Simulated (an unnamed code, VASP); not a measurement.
**Two plane-wave programs on MoSeS**

The input INCAR:

```
SYSTEM = MoSeS
ALGO = Normal ; DIPOL = 0.5 0.5 0.632
EDIFF = 1E-6 ; ENCUT = 520
GGA = PS ; IDIPOL = 3
ISIF = 2 ; ISMEAR = 0
IVDW = 12 ; LASPH = .TRUE.
LCHARG = .FALSE. ; LDIPOL = .TRUE.
LREAL = .FALSE. ; LWAVE = .FALSE.
NBANDS = 20 ; NELM = 100
PREC = Accurate ; SIGMA = 0.04
```

KPOINTS

```
k-points
0
G
  12 12 1
  0 0 0
```

Contents of POSCAR:

```
MoSeS
1.0
    3.1496203250      0.0000000000      0.0000000000
   -1.5748101625      2.7276512137      0.0000000000
    0.0000000000      0.0000000000     24.5400000000
S Mo Se
1 1 1
Direct
    0.6666666667      0.3333333333      0.5668357586
    0.3333333333      0.6666666667      0.6294553502
    0.6666666667      0.3333333333      0.6992927498
```

Input for the unnamed code:

```yaml
crystal:
  lattice:
    - [3.149620325, 0.0, 0.0]
    - [-1.5748101625, 2.7276512137, 0.0]
    - [0.0, 0.0, 24.54]
  atoms:
    - { symbol: S, position: [0.6666666667, 0.3333333333, 0.5668357586] }
    - { symbol: Mo, position: [0.3333333333, 0.6666666667, 0.6294553502] }
    - { symbol: Se, position: [0.6666666667, 0.3333333333, 0.6992927498] }
basis:
  ecutwfc: 420
kpoints:
  mp_grid: { grid: [12, 12, 1] }
hamiltonian:
  xc: pbesol
  dispersion: d3bj
scf:
  occupations: { method: gaussian, width: 0.04 }
  n_extra_bands: 7
  max_iter: 160
output:
  forces: true
  eigenvalues: true
  write_density: true
  write_potential: true
  elf: true
  volumetric_format: npy
efield:
  axis: 3
  dipole_correction: true
```

Alike in both runs: task single point; functional PBEsol; dispersion D3(BJ); k mesh 12 × 12 × 1; occupations gaussian, width 0.04 eV; no spin polarisation.

|  | VASP | unnamed code |
| --- | --- | --- |
| version | VASP 6.6.1 | unnamed code |
| potentials or method | VASP PAW PBE potentials, release 64 (S, Mo_sv, Se) | scalar-relativistic, plane waves, PAW |
| plane-wave cutoff (eV) | 520 | 420 |
| valence electrons in the cell | 26 | 36 |

```csv
,VASP,unnamed code,unnamed code less VASP
gap on the k mesh at the Fermi level (eV),1.68,1.68,-0.003
least direct gap on the mesh (eV),1.90,1.89,-0.003
rms of the force components (eV/Å),0.031,0.028,-0.0032
```

Atom by atom the forces differ by 0.022 eV/Å (rms over components). With one functional, cell and mesh, what is left measures potentials, basis and numerics. The two sets of potentials don't hold the same shells in valence. The unnamed code warned: «xc_potential_rough_in_thin_density».

Caveats: the PAW data sets were made with another functional, which shifts forces and pressure a little (VASP).

Time and hardware:

- unnamed code: 3.5 s of wall time on 2 threads of an AMD EPYC 9R45 (Zen 5), started by `dft run input.yaml --threads 2 --pin off --max-ram 5120MiB --backend cpu --events-out ev --progress --plain --runs-dir out`.

Each time is that of a single run on a shared host, so it is rough. A run may also have computed things that aren't shown. The unnamed code was a development build.
